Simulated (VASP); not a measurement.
Calculation: LDA (Ceperley-Alder, Perdew-Zunger), VASP's LDA PAW potentials (set 64) (plane waves; VASP).

The input files of a VASP run:

INCAR:
```
! general
SYSTEM               =  Si
PREC                 =  Accurate
ENCUT                =  500
LREAL                =  .FALSE.
LASPH                =  .TRUE.

! electronic loop
EDIFF                =  1E-6
NELM                 =  100
ALGO                 =  Normal

! smearing
ISMEAR               =  0
SIGMA                =  0.05

! ions
IBRION               =  2
NSW                  =  30
ISIF                 =  3
EDIFFG               =  -0.01

! output
LWAVE                =  .FALSE.
LCHARG               =  .FALSE.

! other
LATTICE_CONSTRAINTS  =  .FALSE. .FALSE. .TRUE.
```

**POSCAR**
```
Si
1.0
  5.2692445166   0.0000000000   0.0000000000
  0.0000000000   3.8285099448   0.0000000000
  0.0000000000   0.0000000000   3.8535476051
Si
4
Direct
  0.0004287292   0.0000000000   0.0000000000
  0.2495712708   0.0000000000   0.5000000000
  0.5004287292   0.5000000000   0.5000000000
  0.7495712708   0.5000000000   0.0000000000
```

KPOINTS:
```
Automatic mesh
0
Gamma
4 6 6
0 0 0
```

POTCAR, in this order: Si (LDA.64 set). Program: vasp_std.

What VASP printed:

### OSZICAR
```
       N       E                     dE             d eps       ncg     rms          rms(c)
DAV:   1     0.284988437359E+02    0.28499E+02   -0.58658E+03  1152   0.103E+03
DAV:   2    -0.219936765798E+02   -0.50493E+02   -0.46180E+02  1552   0.143E+02
DAV:   3    -0.243252767894E+02   -0.23316E+01   -0.22890E+01  1456   0.294E+01
DAV:   4    -0.243688709774E+02   -0.43594E-01   -0.43394E-01  1452   0.481E+00
DAV:   5    -0.243699161020E+02   -0.10451E-02   -0.10443E-02  1408   0.671E-01    0.736E+00
DAV:   6    -0.239786716129E+02    0.39124E+00   -0.20204E-01  1316   0.248E+00    0.445E+00
DAV:   7    -0.238042251343E+02    0.17445E+00   -0.38415E-01  1276   0.343E+00    0.342E-01
DAV:   8    -0.238043935392E+02   -0.16840E-03   -0.24687E-02  1380   0.107E+00    0.897E-02
DAV:   9    -0.238042782558E+02    0.11528E-03   -0.89520E-04  1384   0.192E-01    0.801E-02
DAV:  10    -0.238043039212E+02   -0.25665E-04   -0.62411E-05  1412   0.567E-02    0.632E-02
DAV:  11    -0.238043033590E+02    0.56223E-06   -0.27726E-06  1232   0.123E-02
   1 F= -.23804303E+02 E0= -.23804266E+02  d E =-.238043E+02
```

### OUTCAR
```
------------------------ aborting loop because EDIFF is reached ----------------------------------------
  FORCE on cell =-STRESS in cart. coord.  units (eV):
  Direction    XX          YY          ZZ          XY          YZ          ZX
  --------------------------------------------------------------------------------------
  Total        1.4879458      0.5365666      0.0344870      0.0000000      0.0000000      0.0000000
  in kB       30.6661194     11.0584784      0.7107667      0.0000000      0.0000000      0.0000000
  external PRESSURE =      14.1451215 kB  Pullay stress =       0.0000000 kB
  volume of cell :       77.74
      direct lattice vectors                 reciprocal lattice vectors
     5.269244517  0.000000000  0.000000000     0.189780527  0.000000000  0.000000000
     0.000000000  3.828509945  0.000000000     0.000000000  0.261198224  0.000000000
     0.000000000  0.000000000  3.853547605     0.000000000  0.000000000  0.259501141
 POSITION                                       TOTAL-FORCE (eV/Angst)
 -----------------------------------------------------------------------------------
      0.00226      0.00000      0.00000         0.007912      0.000000      0.000000
      1.31505      0.00000      1.92677        -0.007912     -0.000000     -0.000000
      2.63688      1.91425      1.92677         0.007912     -0.000000      0.000000
      3.94967      1.91425      0.00000        -0.007912     -0.000000     -0.000000
 -----------------------------------------------------------------------------------
    total drift:                               -0.000000     -0.000000      0.000000
  FREE ENERGIE OF THE ION-ELECTRON SYSTEM (eV)
  ---------------------------------------------------
  free  energy   TOTEN  =       -23.8043033590 eV

  energy  without entropy=      -23.8042286296  energy(sigma->0) =      -23.80426599

 reached required accuracy - stopping structural energy minimisation
```
(Selected blocks of OUTCAR.)

**OUTCAR**
```
 val. band max:        6.2187858539   @ k =   0.0000   0.0000   0.0000

 cond. band min:       6.3600884096   @ k =   0.2500   0.0000   0.0000


 Fermi energy:         6.2842485142

 k-point     1 :       0.0000    0.0000    0.0000
  band No.  band energies     occupation
      1      -6.0825      2.00000
      2      -1.7189      2.00000
      3      -1.6904      2.00000
      4       2.9520      2.00000
      5       3.0359      2.00000
      6       5.9854      2.00000
      7       6.0400      2.00000
      8       6.2188      1.93591
      9       6.4160      0.00019
     10       6.5115      0.00000
     11       8.5436      0.00000
     12       8.6195      0.00000

 k-point     2 :       0.2500    0.0000    0.0000
  band No.  band energies     occupation
      1      -5.7923      2.00000
      2      -3.5438      2.00000
      3       0.4407      2.00000
      4       3.2131      2.00000
      5       3.2957      2.00000
      6       4.8826      2.00000
      7       5.1252      2.00000
      8       5.1935      2.00000
      9       6.3601      0.03195
     10       7.3847      0.00000
     11       7.9150      0.00000
     12       9.8088      0.00000

 k-point     3 :       0.5000    0.0000    0.0000
  band No.  band energies     occupation
      1      -4.9332      2.00000
      2      -4.9332      2.00000
      3       2.6989      2.00000
      4       2.6989      2.00000
      5       3.9745      2.00000
      6       3.9745      2.00000
      7       4.0526      2.00000
      8       4.0526      2.00000
      9       6.9311      0.00000
     10       6.9311      0.00000
     11       9.1537      0.00000
     12       9.1537      0.00000

 k-point     4 :       0.0000    0.1667    0.0000
  band No.  band energies     occupation
      1      -5.8366      2.00000
      2      -1.8616      2.00000
      3      -1.4562      2.00000
      4       2.0532      2.00000
      5       3.1498      2.00000
      6       4.4869      2.00000
...
```

The compound is Si in the diamond structure. This cell stands for a strained (110) film, but is periodic bulk with no vacuum: the x and y lengths are held and z is free to relax. The in-plane strains of -2 % (x) and +0 % (y) are nominal: the two held lengths don't lead back to one cubic lattice constant, so the strains against cubic silicon differ somewhat from these.
